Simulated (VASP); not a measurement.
# Ti4S8N in VASP: notebook, part 2 of 2

VASP 6.6.1.

## 3. Single point, PBE

INCAR

```
  PREC = Accurate
  ENCUT = 520
  EDIFF = 1E-6
  ISMEAR = -1
  SIGMA = 0.05
  LREAL = F
  LASPH = T
  NELM = 80
  ALGO = Fast
  ISIF = 2
  LWAVE = F
  LCHARG = F
  GGA = PE
  NBANDS = 62
```

KPOINTS

```
Automatic mesh
0
Gamma
  2 2 1
```

POSCAR

```
Ti4S8N
1.0
    6.8200000000      0.0000000000      0.0000000000
   -3.4100000000      5.9062930000      0.0000000000
    0.0000000000      0.0000000000     14.9000000000
Ti S N
4 8 1
Direct
    0.0045684318      0.0057057786      0.1613557047
    0.0643521096      0.5169740140      0.1609597315
    0.4931529767      0.0409393845      0.1831275168
    0.5456189227      0.5083052940      0.1492953020
    0.2815258074      0.0785941368      0.3028724832
    0.1729847856      0.3271425918      0.0663892617
    0.3723077792      0.6587211302      0.2550134228
    0.1883617387      0.8597440052      0.0786510067
    0.8661995344      0.2012260482      0.2622885906
    0.7319730427      0.3835062026      0.0669127517
    0.8411847021      0.6382345068      0.2567449664
    0.6859912464      0.8668212024      0.0618724832
    0.4107806736      0.2641419923      0.2321543624
```

Potentials or basis: VASP PAW PBE potentials, release 64 (Ti_sv, S, N).

On the command line:

```sh
$ cat potpaw_PBE.64/Ti_sv/POTCAR potpaw_PBE.64/S/POTCAR potpaw_PBE.64/N/POTCAR > POTCAR
$ mpirun -np 1 vasp_std > vasp.out
```

OUTCAR:

```text
PREC = Accurate
   ENCUT = 520
   EDIFF = 1E-6
   ISMEAR = -1
   LREAL = F
   LASPH = T
   NELM = 80
   ISIF = 2
   GGA = PE

 ion  position               nearest neighbor table
   1  0.005  0.006  0.161-   8 2.31   6 2.37  12 2.40   9 2.49  11 2.60   5 2.71
   2  0.064  0.517  0.161-   6 2.27   7 2.30   8 2.39   9 2.42  10 2.42  11 2.51
   3  0.493  0.041  0.183-  13 2.01   8 2.39   5 2.39   9 2.51   7 2.54  10 2.70  12 2.82
   4  0.546  0.508  0.149-  13 1.90  10 2.22  11 2.37   7 2.48  12 2.50   6 2.52
[... 474 lines left out ...]
 VOLUME and BASIS-vectors are now :
 -----------------------------------------------------------------------------
  energy-cutoff  :      520.00
  volume of cell :      600.19
      direct lattice vectors                 reciprocal lattice vectors
     6.820000000  0.000000000  0.000000000     0.146627566  0.084655468  0.000000000
    -3.410000000  5.906293000  0.000000000     0.000000000  0.169310937  0.000000000
     0.000000000  0.000000000 14.900000000     0.000000000  0.000000000  0.067114094

 POSITION                                       TOTAL-FORCE (eV/Angst)
 -----------------------------------------------------------------------------------
      0.01170      0.03370      2.40420        -1.675574     -0.334043      0.228217
     -1.32400      3.05340      2.39830        -0.428840     -0.043630      0.890269
      3.22370      0.24180      2.72860         1.659716     -0.543348     -0.401974
      1.98780      3.00220      2.22450        -0.431897      1.070253     -0.075980
      1.65200      0.46420      4.51280        -0.535475     -2.150209      1.870714
      0.06420      1.93220      0.98920         0.535395      0.211464     -0.754756
      0.29290      3.89060      3.79970        -0.577985      1.178707      0.143649
     -1.64710      5.07790      1.17190         0.889203      0.343842     -0.550684
      5.22130      1.18850      3.90810         0.186424     -0.679611     -0.170904
      3.68430      2.26510      0.99700        -0.193337     -1.538733     -1.078066
      3.56050      3.76960      3.82550        -0.229437      1.211710      0.318926
      1.72260      5.11970      0.92190         0.540462      0.069298      1.227142
      1.90080      1.56010      3.45910         0.261346      1.204300     -1.646554
 -----------------------------------------------------------------------------------
    total drift:                                0.001026      0.000896      0.001365

  FREE ENERGIE OF THE ION-ELECTRON SYSTEM (eV)
  ---------------------------------------------------
  free  energy   TOTEN  =       -85.4684293511 eV

  energy  without entropy=      -85.4587507696  energy(sigma->0) =      -85.46359006
```

OSZICAR:

```text
N       E                     dE             d eps       ncg     rms          rms(c)
DAV:   1     0.109103306201E+04    0.10910E+04   -0.45866E+04   568   0.141E+03
DAV:   2     0.640123829885E+02   -0.10270E+04   -0.10045E+04   616   0.387E+02
DAV:   3    -0.841574570877E+02   -0.14817E+03   -0.14686E+03   690   0.143E+02
[... 28 lines left out ...]
RMM:  32    -0.854684249068E+02   -0.28491E-05   -0.32015E-05   715   0.165E-02    0.282E-03
RMM:  33    -0.854684266983E+02   -0.17915E-05   -0.21068E-05   703   0.140E-02    0.337E-03
RMM:  34    -0.854684279662E+02   -0.12679E-05   -0.15215E-05   659   0.121E-02    0.340E-03
RMM:  35    -0.854684287514E+02   -0.78524E-06   -0.10063E-05   634   0.109E-02    0.330E-03
RMM:  36    -0.854684293511E+02   -0.59969E-06   -0.77825E-06   615   0.987E-03
   1 F= -.85468429E+02 E0= -.85463590E+02  d E =-.967858E-02
```

stdout:

```text
POSCAR found type information on POSCAR TiS N
 POSCAR found :  3 types and      13 ions
 scaLAPACK will be used
 LDA part: xc-table for (Slater+PW92), standard interpolation
 POSCAR, INCAR and KPOINTS ok, starting setup
 FFT: planning ... GRIDC
 FFT: planning ... GRID_SOFT
 FFT: planning ... GRID
 WAVECAR not read
 entering main loop
```

Run time: 8.3 min. Hardware: 1 thread of Intel Xeon 6975P-C (Granite Rapids), shared host; peak memory 0.73 GiB.

What came out:

```yaml
Free_energy: -85.4684 eV
Largest_force: 2.900 eV/Å
Band_gap_on_the_k_mesh: none (metal or under the smearing width)
```

Forces on the atoms (eV/Å):
```
Ti  -1.676 -0.334  0.228
Ti  -0.429 -0.044  0.890
Ti   1.660 -0.543 -0.402
Ti  -0.432  1.070 -0.076
S   -0.535 -2.150  1.871
S    0.535  0.211 -0.755
S   -0.578  1.179  0.144
S    0.889  0.344 -0.551
S    0.186 -0.680 -0.171
S   -0.193 -1.539 -1.078
S   -0.229  1.212  0.319
S    0.540  0.069  1.227
N    0.261  1.204 -1.647
```

Levels at points of the mesh, in eV from the Fermi level:
```
           k point  band 46  band 47  band 48  band 49  band 50  band 51  band 52  band 53  band 54  band 55
(0.00, 0.00, 0.00)    -1.30    -1.25    -1.14    -0.98    -0.37    -0.16     0.48     0.62     0.74     1.01
(0.50, 0.00, 0.00)    -1.53    -1.31    -1.12    -0.87    -0.72     0.18     0.61     0.98     1.13     1.41
(0.00, 0.50, 0.00)    -1.66    -1.09    -1.02    -0.89    -0.53     0.20     0.61     0.98     1.09     1.23
(0.50, 0.50, 0.00)    -1.47    -1.26    -1.04    -0.95    -0.78    -0.51     0.59     0.92     1.24     1.42
```

Caveat: the k mesh is coarse (spacing up to 0.53 Å⁻¹), so the values aren't converged.

## 4. Single point, PBE

INCAR

```
ALGO = Fast
EDIFF = 1E-6
ENCUT = 520
GGA = PE
ISIF = 2
ISMEAR = -1
LASPH = T
LCHARG = F
LREAL = F
LWAVE = F
NBANDS = 62
NELM = 100
PREC = Accurate
SIGMA = 0.05
```

KPOINTS

```
k-points
0
Gamma
  2 2 1
```

POSCAR

```
Ti4S8N
1.0
    6.8200000000      0.0000000000      0.0000000000
   -3.4100000000      5.9062930000      0.0000000000
    0.0000000000      0.0000000000     14.9000000000
Ti S N
4 8 1
Direct
   -0.0202163500     -0.0070602661      0.1602550336
    0.0530272097      0.5241189355      0.1661476510
    0.5023931074      0.0418536635      0.1912550336
    0.5330004191      0.4943879350      0.1396845638
    0.2518210925      0.0810322143      0.3210067114
    0.1528016463      0.3183892164      0.0563892617
    0.3576631456      0.6467339158      0.2484899329
    0.2057798224      0.8517355979      0.0807248322
    0.8683052673      0.1629448454      0.2631879195
    0.7250770422      0.3789517384      0.0705570470
    0.8456866888      0.6350683923      0.2600067114
    0.6777991547      0.8954516818      0.0678255034
    0.3893635070      0.2520701225      0.2303959732
```

On the command line:

```sh
$ cat potpaw_PBE.64/Ti_sv/POTCAR potpaw_PBE.64/S/POTCAR potpaw_PBE.64/N/POTCAR > POTCAR
$ mpirun -np 1 vasp_std > vasp.out
```

Run time: 7.3 min. Hardware: 1 thread of Intel Xeon 6975P-C (Granite Rapids), shared host; peak memory 0.72 GiB.

Results (log left out):

* Free energy: -84.9044 eV
* Largest force: 3.161 eV/Å
* Band gap on the k mesh: none (metal or under the smearing width)

Forces on the atoms (eV/Å):
```
Ti   0.206  0.554 -0.487
Ti  -0.128 -0.209 -0.247
Ti   0.105 -0.555  0.149
Ti  -2.541  0.657  1.761
S    1.258  1.141 -2.477
S    0.913  0.247  0.722
S    0.454  1.358  1.180
S   -0.081  0.545 -0.266
S   -0.784  0.163  0.409
S    0.834 -1.737 -1.988
S   -0.887  0.559 -0.207
S    0.482 -1.146  0.484
N    0.169 -1.579  0.966
```

Levels at points of the mesh, in eV from the Fermi level:
| k point | band 46 | band 47 | band 48 | band 49 | band 50 | band 51 | band 52 | band 53 | band 54 | band 55 |
| --- | --- | --- | --- | --- | --- | --- | --- | --- | --- | --- |
| (0.00, 0.00, 0.00) | -1.39 | -1.35 | -1.03 | -0.80 | -0.40 | -0.18 | 0.52 | 0.82 | 0.94 | 1.01 |
| (0.50, 0.00, 0.00) | -1.40 | -1.19 | -1.06 | -0.82 | -0.77 | 0.19 | 0.68 | 0.95 | 1.20 | 1.36 |
| (0.00, 0.50, 0.00) | -1.66 | -1.23 | -0.98 | -0.76 | -0.50 | 0.26 | 0.85 | 0.96 | 1.15 | 1.34 |
| (0.50, 0.50, 0.00) | -1.44 | -1.14 | -1.04 | -1.00 | -0.54 | -0.43 | 0.65 | 1.09 | 1.33 | 1.46 |

Caveat: the k mesh is coarse (spacing up to 0.53 Å⁻¹), so the values aren't converged.

## 5. Single point, PBE

INCAR

```
PREC = Accurate
ENCUT = 520
EDIFF = 1E-6
ISMEAR = -1
SIGMA = 0.05
LREAL = False
LASPH = True
NELM = 100
ALGO = Fast
ISIF = 2
LWAVE = False
LCHARG = False
GGA = PE
NBANDS = 62
```

KPOINTS

```
regular mesh
0
Gamma
  2 2 1
```

POSCAR

```
Ti4S8N
1.0
    6.8200000000      0.0000000000      0.0000000000
   -3.4100000000      5.9062930000      0.0000000000
    0.0000000000      0.0000000000     14.9000000000
Ti S N
4 8 1
Direct
   -0.0142168869     -0.0249733632      0.1548791946
    0.0206044546      0.5042587626      0.1641073826
    0.5052504661      0.0337267386      0.1953624161
    0.4852956232      0.4926440324      0.1376241611
    0.2435527317      0.0894808300      0.3304630872
    0.1459166382      0.3008655344      0.0457046980
    0.3725090452      0.6783611988      0.2495100671
    0.2329285100      0.8655344393      0.0749798658
    0.8593821715      0.1638083312      0.2653489933
    0.7245139341      0.3949516219      0.0671879195
    0.8514438721      0.6695739612      0.2557919463
    0.6529548201      0.8771999628      0.0818590604
    0.3427622521      0.2012429793      0.2298120805
```

On the command line:

```sh
$ cat potpaw_PBE.64/Ti_sv/POTCAR potpaw_PBE.64/S/POTCAR potpaw_PBE.64/N/POTCAR > POTCAR
$ mpirun -np 1 vasp_std > vasp.out
```

Run time: 7.1 min. Hardware: 1 thread of Intel Xeon 6975P-C (Granite Rapids), shared host; peak memory 0.69 GiB.

Results (log left out):

```yaml
Free_energy: -84.6992 eV
Largest_force: 1.712 eV/Å
Band_gap_on_the_k_mesh: none (metal or under the smearing width)
```

Forces in eV/Å, atoms in the order of the input:
```
Ti   0.632  1.009  0.276
Ti  -0.029  0.092  0.139
Ti  -0.555  0.239 -0.128
Ti  -0.283 -1.026  0.650
S    0.737  0.344 -1.506
S    0.509  0.968  1.259
S   -0.175 -1.198  1.036
S   -1.206 -0.390  0.299
S    0.213  0.866 -0.400
S   -0.373 -0.718 -0.601
S   -0.071 -0.446  0.121
S    0.827 -0.529 -1.083
N   -0.225  0.790 -0.062
```

Levels at points of the mesh, in eV from the Fermi level:
| k point | band 47 | band 48 | band 49 | band 50 | band 51 | band 52 | band 53 | band 54 |
| --- | --- | --- | --- | --- | --- | --- | --- | --- |
| (0.00, 0.00, 0.00) | -1.22 | -0.55 | -0.40 | -0.30 | -0.19 | 0.53 | 0.72 | 0.87 |
| (0.50, 0.00, 0.00) | -1.05 | -0.87 | -0.68 | -0.39 | 0.13 | 0.46 | 0.73 | 1.00 |
| (0.00, 0.50, 0.00) | -1.14 | -0.93 | -0.73 | -0.38 | 0.22 | 0.67 | 0.96 | 1.14 |
| (0.50, 0.50, 0.00) | -0.95 | -0.90 | -0.74 | -0.40 | -0.14 | 0.59 | 0.97 | 1.03 |

Caveat: the k mesh is coarse (spacing up to 0.53 Å⁻¹), so the values aren't converged.
